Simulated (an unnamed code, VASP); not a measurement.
# Cross-check of Ge12H13 (Ge wire along [111], 24 atoms a period, H-terminated) between VASP and the unnamed code

One calculation is typed for both programs; each brings its own data sets. How far apart do they land? Of the first pair: The structure shown is the start of the unnamed-code relaxation below; VASP solves that cell, so the two are compared at the walk's first step.

Calculated with the unnamed code; plane waves, with VASP 6.6.1 beside it; PBE.

### Step 1. The starting structure

The cell holds 50 atoms: 24 Ge and 26 H. Its edges and angles: a = 15.457 Å, b = 16.796 Å, c = 9.742 Å, α = 90.0°, β = 90.0°, γ = 90.0°. Vacuum lies along a and b. The structure's axis is c.

### Step 2. The unnamed code: relaxation, PBE

The unnamed code runs on its default PAW (the set named soft_2) files.

The two programs are compared at the cell with which this relaxation starts, whose forces are those of its first step.

Contents of input.yaml:

```yaml
crystal:
  lattice:
    - [15.457, 0.0, 0.0]
    - [0.0, 16.796, 0.0]
    - [0.0, 0.0, 9.742356085]
  atoms:
    - { symbol: Ge, position: [0.303236838, 0.639546401, 0.99999444] }
    - { symbol: Ge, position: [0.43186495, 0.431947546, 0.996953748] }
    - { symbol: Ge, position: [0.562921318, 0.640833807, 0.996953651] }
    - { symbol: Ge, position: [0.301482603, 0.640474495, 0.246071997] }
    - { symbol: Ge, position: [0.433067727, 0.433834563, 0.245989582] }
    - { symbol: Ge, position: [0.561741897, 0.638930669, 0.24599062] }
    - { symbol: Ge, position: [0.691098135, 0.433466043, 0.246003197] }
    - { symbol: H, position: [0.561889755, 0.277869544, 0.28057562] }
    - { symbol: H, position: [0.772922129, 0.614245137, 0.280560818] }
    - { symbol: H, position: [0.219114306, 0.598392595, 0.298815806] }
    - { symbol: H, position: [0.29987891, 0.72715846, 0.298820757] }
    - { symbol: H, position: [0.350781632, 0.390056956, 0.297481612] }
    - { symbol: H, position: [0.561802453, 0.726400576, 0.297481582] }
    - { symbol: H, position: [0.773006473, 0.389941839, 0.298957972] }
    - { symbol: Ge, position: [0.430713416, 0.57181662, 0.330890368] }
    - { symbol: Ge, position: [0.562173058, 0.365209893, 0.332375606] }
    - { symbol: Ge, position: [0.6908762, 0.570345814, 0.33237655] }
    - { symbol: Ge, position: [0.430455244, 0.571950025, 0.580430953] }
    - { symbol: Ge, position: [0.565025266, 0.364612133, 0.5801271] }
    - { symbol: Ge, position: [0.692863392, 0.56838088, 0.580129987] }
    - { symbol: H, position: [0.219487165, 0.558575229, 0.623505818] }
    - { symbol: H, position: [0.286754722, 0.423758185, 0.606693142] }
    - { symbol: H, position: [0.365297173, 0.298369707, 0.607593337] }
    - { symbol: H, position: [0.337524709, 0.746755256, 0.623553352] }
    - { symbol: H, position: [0.474483275, 0.190909712, 0.64152615] }
    - { symbol: H, position: [0.49802013, 0.760585389, 0.606677241] }
    - { symbol: H, position: [0.65525895, 0.760661812, 0.607617002] }
    - { symbol: H, position: [0.811002817, 0.727445887, 0.641458108] }
    - { symbol: H, position: [0.653803137, 0.329730632, 0.624300598] }
    - { symbol: H, position: [0.770079629, 0.515071415, 0.624316571] }
    - { symbol: Ge, position: [0.298520032, 0.507998619, 0.666972156] }
    - { symbol: Ge, position: [0.452568392, 0.278571781, 0.675376026] }
    - { symbol: Ge, position: [0.424650598, 0.709070921, 0.666975611] }
    - { symbol: Ge, position: [0.560740284, 0.502732606, 0.665026024] }
    - { symbol: Ge, position: [0.717576362, 0.701036131, 0.675359258] }
    - { symbol: Ge, position: [0.302799924, 0.502554696, 0.913755921] }
    - { symbol: Ge, position: [0.437001261, 0.29286887, 0.919202108] }
    - { symbol: Ge, position: [0.431939372, 0.708386153, 0.913755263] }
    - { symbol: Ge, position: [0.562006067, 0.502059502, 0.914412298] }
    - { symbol: Ge, position: [0.696372054, 0.706279592, 0.919194021] }
    - { symbol: H, position: [0.221601224, 0.68293832, 0.945267238] }
    - { symbol: H, position: [0.69331738, 0.346550813, 0.946251818] }
    - { symbol: H, position: [0.774002557, 0.475173804, 0.946260678] }
    - { symbol: H, position: [0.220708914, 0.459049396, 0.966476013] }
    - { symbol: H, position: [0.354784586, 0.248442508, 0.967033588] }
    - { symbol: H, position: [0.431828654, 0.795564519, 0.966464191] }
    - { symbol: H, position: [0.515297914, 0.252194845, 0.987580335] }
    - { symbol: H, position: [0.697083678, 0.794013718, 0.967049151] }
    - { symbol: H, position: [0.773796743, 0.66420086, 0.987553104] }
    - { symbol: Ge, position: [0.691571457, 0.433219892, 0.999145247] }
kpoints:
  mp_grid: { grid: [1, 1, 7] }
  band_path: { path: ["Γ", Z], npoints: 90 }
scf:
  occupations: { method: fermi_dirac, width: 0.05 }
hamiltonian:
  xc: pbe
relax:
  max_steps: 40
  f_tol: 0.02
output:
  stress: true
```

On the command line:

```sh
$ dft run input.yaml --threads 4 --pin off --max-ram 16384MiB --backend cpu --events-out ev --progress --plain --runs-dir out
```

Numbers of over 12 decimals in the logs are rounded to 6 here.

Output:

```text
Warning: output.stress: scf.convergence.dr2_threshold = 1e-7 eV (the SCF's general default) is looser than the 5e-9 eV advised for a printed stress (1e-10 eV for each atom of the cell: 50). What an SCF threshold leaves in a stress goes as its square root, and in the free energy as the threshold itself, and one threshold admits the most on a small cell: [figures from the program's tests cut] Every solve of this run an [...]
Engine: dft, aarch64-unknown-linux-gnu
Pseudopotentials: kind: paw
Pseudopotential: Ge, paw, valence charge 14, recommended cutoff 420 eV (normal), Ge.paw
Pseudopotential: H, paw, valence charge 1, recommended cutoff 420 eV (normal), H.paw
Functional definition: PBE
  parameter kappa = 0.804
  parameter beta = 0.066725
  exchange = pbe_x(kappa = kappa, mu = beta*pi^2/3)
  correlation = pbe_c(beta = beta)
Crystal: 50 atoms, lattice volume = 2529.269 Å³
Basis set: ecut = 420 eV, 49415 PW (Γ), exchange–correlation on 216×240×144 points (8 copies of the dense FFT grid, shifted against one another)
Bands: 231, of which v1, the nominal top of the filled ones, is band 181 counted from 1 (180 counted from 0)
Symmetry: 1 space group operations
Space group: P1 (ITA 1), of the structure as read, at distance tolerance 1.4e-4 Å
k-points: 4 of 7 (time reversal used)
Non-local potential: Ge, projectors of the file, l = 0: 2, l = 1: 2, l = 2: 3, l = 3: 1
Non-local potential: H, projectors of the file, l = 0: 2, l = 1: 1
PAW form: soft (Blöchl's): semilocal exchange-correlation on the pseudo side does not see the compensation charge
PAW one-centre angular grid: Ge, 590 points (default); XC on 64 Gauss nodes
PAW one-centre angular grid: H, 110 points (default); XC on 64 Gauss nodes
Initial density: superposition of atomic densities (neutral atoms: chi_scale 0, normalization atom), corrected by the library's trained network
Initial wavefunctions: pseudopotential atomic-orbital guess
Functional: x = pbe(κ = 0.804, μ = 0.219515), c = pbe(β = 0.066725)
SCF iter   1: F=—  HF=-103486.547760 eV  |F-HF|=—  |Δ(HF+E_count)|=         —  Δρ=1.08e-3  dr2=4.14e-2  ethr=1.77e-3  ⟨swp⟩=6.8  Hψ=3815  notcnv=0  defer=28
preconditioner: auto → Resta (q_TF=auto, 1.973 Å⁻¹)  ε∞=1.4  [insulator: Δε(μ)=2.654 eV  Ē_g=21.738 eV  σ=0.050 eV  W_gap=1.00  n_scr=312 (ndim 8)  ℏωp=14.0 eV  f_vac=0.663  D(μ)=0.00/eV (n_scr^D=0)  ε∞_Penn≈1.4  vacuum switching on, ρ_ref=3.4e-2 e/Å³]
SCF iter   2: F=—  HF=-103486.551630 eV  |F-HF|=—  |Δ(HF+E_count)|=   3.87e-3  Δρ=5.23e-4  dr2=9.32e-3  ethr=1.14e-5  ⟨swp⟩=2.0  Hψ=1810  notcnv=0  defer=158
SCF iter   3: F=—  HF=-103486.555833 eV  |F-HF|=—  |Δ(HF+E_count)|=   4.20e-3  Δρ=2.16e-4  dr2=2.20e-3  ethr=2.58e-6  ⟨swp⟩=2.0  Hψ=1480  notcnv=0  defer=158
SCF iter   4: F=—  HF=-103486.557770 eV  |F-HF|=—  |Δ(HF+E_count)|=   1.94e-3  Δρ=8.16e-5  dr2=3.40e-4  ethr=6.09e-7  ⟨swp⟩=2.0  Hψ=1000  notcnv=0  defer=158
SCF iter   5: F=—  HF=-103486.557753 eV  |F-HF|=—  |Δ(HF+E_count)|=   1.69e-5  Δρ=3.68e-5  dr2=8.53e-5  ethr=9.38e-8  ⟨swp⟩=2.0  Hψ=1480  notcnv=0  defer=158
SCF iter   6: F=-103486.557777 eV  HF=-103486.557778 eV  |F-HF|=1.23e-6  |Δ(HF+E_count)|=   2.55e-5  Δρ=1.04e-5  dr2=6.00e-6  ethr=2.76e-9  ⟨swp⟩=2.0  Hψ=3012  notcnv=0
SCF 1 converged in 6 iterations: F = -103486.557777 eV  dr2 = 6.00e-6
  greatest PAW one-centre occupation: 0.998 electrons in one spin orbital (limit 2), on the Ge atom at site 34 (counted from 0), in its partial waves of l = 2
relax step   1: F+E_penalty+E_count = -103486.55777704 eV  Δ(F+E_penalty+E_count) = +0.000e0 eV  max|allowed force component| = 2.830e-1 eV/Å  Δτ_max = 0.0000 Å  (6 SCF iters, dr2 threshold 1.00e-5 eV, accepted)
Initial density: handed on by an earlier stage of this run
Initial wavefunctions: those handed on with the density
iter 1 solved again at ethr=3.48e-5 eV; its pass at ethr=3.10e-3 eV (dr2=1.26e-1 eV) is discarded
SCF iter   1: F=—  HF=-103486.663094 eV  |F-HF|=—  |Δ(HF+E_count)|=         —  Δρ=2.82e-3  dr2=1.31e-1  ethr=3.48e-5  ⟨swp⟩=2.0  Hψ=2406  notcnv=0  defer=168
[...]
k-point 3: bands = [... 177 lower, -3.0584, -3.0227, -2.9688, -2.9029, 0.3058, 0.4645, 0.5475, 0.5796, ... 46 higher]
--- Relaxed structure (5 steps of the walk, 5 accepted, 0 SCFs on fresh bases) ---
  F+E_penalty+E_count = -103486.64686977 eV   max|allowed force component| = 6.156e-3 eV/Å
  atoms:
    - { symbol: Ge, position: [0.301817, 0.640301, 0.998852] }
    - { symbol: Ge, position: [0.430665, 0.431753, 0.996828] }
    - { symbol: Ge, position: [0.562509, 0.641892, 0.996827] }
    - { symbol: Ge, position: [0.301002, 0.640727, 0.249067] }
    - { symbol: Ge, position: [0.433662, 0.433106, 0.248970] }
    - { symbol: Ge, position: [0.562728, 0.638824, 0.248970] }
    - { symbol: Ge, position: [0.693457, 0.432212, 0.245241] }
    - { symbol: H, position: [0.562878, 0.277348, 0.276103] }
    - { symbol: H, position: [0.773910, 0.613715, 0.276089] }
    - { symbol: H, position: [0.219491, 0.598146, 0.304898] }
    - { symbol: H, position: [0.300291, 0.726976, 0.304907] }
    - { symbol: H, position: [0.352440, 0.389367, 0.305460] }
    - { symbol: H, position: [0.563282, 0.725425, 0.305464] }
    - { symbol: H, position: [0.774921, 0.388921, 0.301345] }
    - { symbol: Ge, position: [0.431108, 0.571609, 0.330515] }
    - { symbol: Ge, position: [0.564055, 0.364248, 0.330975] }
    - { symbol: Ge, position: [0.692724, 0.569327, 0.330975] }
    - { symbol: Ge, position: [0.429998, 0.572193, 0.582212] }
    - { symbol: Ge, position: [0.565856, 0.363782, 0.582396] }
    - { symbol: Ge, position: [0.694063, 0.568138, 0.582397] }
    - { symbol: H, position: [0.218654, 0.557567, 0.616834] }
    - { symbol: H, position: [0.287632, 0.423492, 0.601015] }
    - { symbol: H, position: [0.365848, 0.297453, 0.601261] }
    - { symbol: H, position: [0.338047, 0.747916, 0.616883] }
    - { symbol: H, position: [0.474648, 0.189882, 0.637533] }
    - { symbol: H, position: [0.498698, 0.760024, 0.600986] }
    - { symbol: H, position: [0.656395, 0.760687, 0.601290] }
    - { symbol: H, position: [0.812054, 0.727831, 0.637452] }
    - { symbol: H, position: [0.654000, 0.329380, 0.631283] }
    - { symbol: H, position: [0.770508, 0.515094, 0.631303] }
    - { symbol: Ge, position: [0.297258, 0.507453, 0.664179] }
    - { symbol: Ge, position: [0.452058, 0.277242, 0.673293] }
    - { symbol: Ge, position: [0.424528, 0.710350, 0.664184] }
    - { symbol: Ge, position: [0.560636, 0.502791, 0.664341] }
    - { symbol: Ge, position: [0.718574, 0.702112, 0.673273] }
    - { symbol: Ge, position: [0.301160, 0.502549, 0.914900] }
    - { symbol: Ge, position: [0.434826, 0.292164, 0.920902] }
    - { symbol: Ge, position: [0.431127, 0.709696, 0.914900] }
    - { symbol: Ge, position: [0.561426, 0.502371, 0.916354] }
    - { symbol: Ge, position: [0.695957, 0.708363, 0.920894] }
    - { symbol: H, position: [0.220566, 0.683485, 0.941255] }
    - { symbol: H, position: [0.692633, 0.346817, 0.937587] }
    - { symbol: H, position: [0.773411, 0.475580, 0.937597] }
    - { symbol: H, position: [0.219629, 0.459608, 0.971905] }
    - { symbol: H, position: [0.352035, 0.249176, 0.970932] }
    - { symbol: H, position: [0.430759, 0.796147, 0.971892] }
    - { symbol: H, position: [0.512627, 0.251790, 0.992523] }
    - { symbol: H, position: [0.695034, 0.795834, 0.970958] }
    - { symbol: H, position: [0.772851, 0.666522, 0.992483] }
    - { symbol: Ge, position: [0.692358, 0.432800, 0.994650] }
```

Wall time 43 min (4 threads of Arm Neoverse V1, shared host); peak memory 12 GiB.

### Step 3. VASP: single point, PBE, start cell, pair 1

The same cell, functional, mesh and smearing now go to VASP, with its own data sets.

Lines of VASP's logs that name or quote its potential files are left out.

Contents of INCAR:

```
SYSTEM = Ge12H13
PREC = Accurate
ENCUT = 410
EDIFF = 1E-06
NELM = 120
ISMEAR = -1
SIGMA = 0.05
LREAL = Auto
ALGO = Normal
GGA = PE
NBANDS = 216
LORBIT = 11
LWAVE = .FALSE.
LCHARG = .FALSE.
ISIF = 2
LASPH = .TRUE.
GGA_COMPAT = .FALSE.
EFERMI = MIDGAP
KPAR = 4
```

Contents of POSCAR:

```
Ge12H13
1.0
   15.4570000000      0.0000000000      0.0000000000
    0.0000000000     16.7960000000      0.0000000000
    0.0000000000      0.0000000000      9.7423560850
Ge H
24 26
Direct
    0.3032368506      0.6395463801      0.9999944485
    0.4318649803      0.4319475470      0.9969537056
    0.5629213301      0.6408338295      0.9969536029
    0.3014826292      0.6404745177      0.2460719952
    0.4330677363      0.4338345439      0.2459895716
    0.5617419292      0.6389306978      0.2459905981
    0.6910981432      0.4334660633      0.2460032234
    0.4307133985      0.5718166230      0.3308903895
    0.5621730607      0.3652098714      0.3323756565
    0.6908761726      0.5703457966      0.3323765803
    0.4304552630      0.5719500476      0.5804309502
    0.5650252960      0.3646121100      0.5801271223
    0.6928633629      0.5683808645      0.5801299963
    0.2985200233      0.5079986306      0.6669721311
    0.4525684156      0.2785718028      0.6753760530
    0.4246505790      0.7090709097      0.6669756210
    0.5607403118      0.5027326149      0.6650259900
    0.7175763732      0.7010361396      0.6753592193
    0.3027998965      0.5025547154      0.9137559665
    0.4370012292      0.2928688974      0.9192020823
    0.4319393802      0.7083861634      0.9137552479
    0.5620060814      0.5020594784      0.9144122759
    0.6963720644      0.7062795904      0.9191939734
    0.6915714563      0.4332198738      0.9991452699
    0.5618897587      0.2778695523      0.2805756612
    0.7729221065      0.6142451179      0.2805607777
    0.2191143171      0.5983925935      0.2988158074
    0.2998788898      0.7271584306      0.2988207344
    0.3507816523      0.3900569779      0.2974816333
    0.5618024843      0.7264005716      0.2974816333
    0.7730064696      0.3899418314      0.2989579702
    0.2194871579      0.5585752560      0.6235058488
    0.2867547390      0.4237581567      0.6066931806
    0.3652971469      0.2983697309      0.6075933735
    0.3375246814      0.7467552393      0.6235533732
    0.4744832762      0.1909097404      0.6415261304
    0.4980201203      0.7605853775      0.6066772707
    0.6552589765      0.7606618242      0.6076169818
    0.8110028466      0.7274458800      0.6414580770
    0.6538031313      0.3297306502      0.6243006257
    0.7700796403      0.5150713860      0.6243165356
    0.2216012163      0.6829383186      0.9452672351
    0.6933173966      0.3465507859      0.9462518019
    0.7740025878      0.4751737914      0.9462606293
    0.2207089345      0.4590494165      0.9664759651
    0.3547845636      0.2484424863      0.9670336331
    0.4318286860      0.7955645392      0.9664641610
    0.5152979233      0.2521948678      0.9875803056
    0.6970836514      0.7940136937      0.9670491324
    0.7737967264      0.6642008812      0.9875531048
```

Contents of KPOINTS:

```
Automatic mesh
0
Gamma
1 1 7
0 0 0
```

Potentials, in the order of the species: Ge_d and H (PBE family, release 64).

On the command line:

```sh
$ mpirun -np 8 vasp_std
```

Output:

```text
[banner, memory and clock lines left out]
running    8 mpi-ranks, on    1 nodes
[...]
|                                                                             |
|           W    W    AA    RRRRR   N    N  II  N    N   GGGG   !!!           |
|           W    W   A  A   R    R  NN   N  II  NN   N  G    G  !!!           |
|           W    W  A    A  R    R  N N  N  II  N N  N  G       !!!           |
|           W WW W  AAAAAA  RRRRR   N  N N  II  N  N N  G  GGG   !            |
|           WW  WW  A    A  R   R   N   NN  II  N   NN  G    G                |
|           W    W  A    A  R    R  N    N  II  N    N   GGGG   !!!           |
|                                                                             |
|     For optimal performance we recommend to set                             |
|       NCORE = 2 up to number-of-cores-per-socket                            |
|     NCORE specifies how many cores store one orbital (NPAR=cpu/NCORE).      |
|     This setting can greatly improve the performance of VASP for DFT.       |
|     The default, NCORE=1 might be grossly inefficient on modern             |
|     multi-core architectures or massively parallel machines. Do your        |
|     Unfortunately you need to use the default for GW and RPA                |
|     calculations (for HF NCORE is supported but not extensively tested      |
|     yet).                                                                   |
|                                                                             |

 LDA part: xc-table for (Slater+PW92), standard interpolation
 POSCAR, INCAR and KPOINTS ok, starting setup
[...]
entering main loop
       N       E                     dE             d eps       ncg     rms          rms(c)
DAV:   1     0.364924680634E+04    0.36492E+04   -0.15479E+05  1840   0.205E+03
DAV:   2     0.440686755226E+03   -0.32086E+04   -0.31234E+04  2312   0.481E+02
DAV:   3    -0.149488762715E+03   -0.59018E+03   -0.58052E+03  2392   0.207E+02
DAV:   4    -0.196557382038E+03   -0.47069E+02   -0.46797E+02  1992   0.650E+01
[...]
DAV:  24    -0.190763921183E+03   -0.62938E-05   -0.75100E-07  1232   0.826E-03    0.525E-04
DAV:  25    -0.190763923062E+03   -0.18790E-05   -0.33932E-07  1264   0.432E-03    0.297E-04
DAV:  26    -0.190763923637E+03   -0.57551E-06   -0.19746E-07  1264   0.365E-03
   1 F= -.19076392E+03 E0= -.19076392E+03  d E =-.443462E-11
```

OUTCAR, selected parts (step 3):

```text
  Total       -1.7889735     -1.8134439     11.2523653     -0.0450261      0.0160009     -0.0308657
  in kB       -1.1332335     -1.1487344      7.1278628     -0.0285220      0.0101359     -0.0195520
  external PRESSURE =       1.6152983 kB  Pullay stress =       0.0000000 kB

 POSITION                                       TOTAL-FORCE (eV/Angst)
 -----------------------------------------------------------------------------------
      4.68713     10.74182      9.74230        -0.008629      0.003917     -0.282810
      6.67534      7.25499      9.71268        -0.010695     -0.004415     -0.223119
      8.70107     10.76345      9.71268        -0.001689      0.015283     -0.222636
      4.66002     10.75741      2.39732        -0.016888      0.009539      0.294900
      6.69393      7.28668      2.39652        -0.008610     -0.008415      0.228466
      8.68284     10.73148      2.39653         0.002042      0.006200      0.228477
     10.68230      7.28050      2.39665         0.009971     -0.007045      0.261200
      6.65754      9.60423      3.22365         0.007256     -0.005636     -0.197704
      8.68951      6.13407      3.23812        -0.004675     -0.008072     -0.243062
     10.67887      9.57953      3.23813         0.008216      0.013061     -0.242982
      6.65355      9.60647      5.65476         0.001700     -0.003888      0.204068
      8.73360      6.12402      5.65181         0.030585     -0.006903      0.253400
     10.70959      9.54653      5.65183         0.021310     -0.022844      0.252967
      4.61422      8.53234      6.49788        -0.038905      0.026062     -0.275551
[...]
-----------------------------------------------------------------------------------
    total drift:                                0.012728      0.000701      0.001210

  FREE ENERGIE OF THE ION-ELECTRON SYSTEM (eV)
  ---------------------------------------------------
  free  energy   TOTEN  =      -190.7639236370 eV

  energy  without entropy=     -190.7639236370  energy(sigma->0) =     -190.76392364

[... 3 further parts left out ...]
[key lines of the parts left out:]
E-fermi :  -1.7793
```

### Step 4. Side by side

Known differences besides the potentials themselves: the cutoff is 420 eV in the unnamed code and 410 eV in VASP (PREC = Accurate, projectors in real space). Total energies have different zeros and are not compared.

Forces on 8 of the 50 atoms, those with the largest forces and the largest differences (eV/Å; atoms numbered as in POSCAR):

| atom | unnamed code x, y, z | VASP x, y, z |
| --- | --- | --- |
| Ge1 | 0.007, -0.004, -0.280 | -0.009, 0.004, -0.283 |
| Ge4 | 0.000, 0.000, 0.283 | -0.017, 0.010, 0.295 |
| Ge14 | -0.020, 0.032, -0.264 | -0.039, 0.026, -0.276 |
| Ge15 | 0.058, -0.048, -0.258 | 0.040, -0.065, -0.270 |
| Ge16 | -0.038, 0.001, -0.264 | -0.042, 0.025, -0.275 |
| Ge18 | 0.070, -0.026, -0.258 | 0.076, -0.006, -0.269 |
| Ge20 | -0.058, 0.045, 0.258 | -0.056, 0.025, 0.271 |
| Ge24 | 0.002, -0.001, -0.265 | 0.021, -0.012, -0.276 |

The forces differ by 12 meV/Å r.m.s., which is 11.7 % of the r.m.s. force of 0.103 eV/Å (both taken over all components).

### Step 5. The unnamed code: relaxation, PBE

This run makes the geometry at which the two programs are then compared.

The structure compared here is the end of the unnamed-code relaxation.

This is the run of step 2 again, met here at its other cell.

(Continued in part 2 of 2.)

[Lines on the potential files, build, host, timing and source positions are cut from VASP's logs without a mark.]

[Logs are printed without paths, hosts, clocks, repeated set-up lines and the standing remarks that a program may print on its own settings, such as how far it seeks lower states.]

[Hosts, paths, dates, database ids (printed as entryN), source tags and the programs' standing remarks are cut or masked in the printed files.]

[VASP runs that did not converge can be left out without a line of their own.]
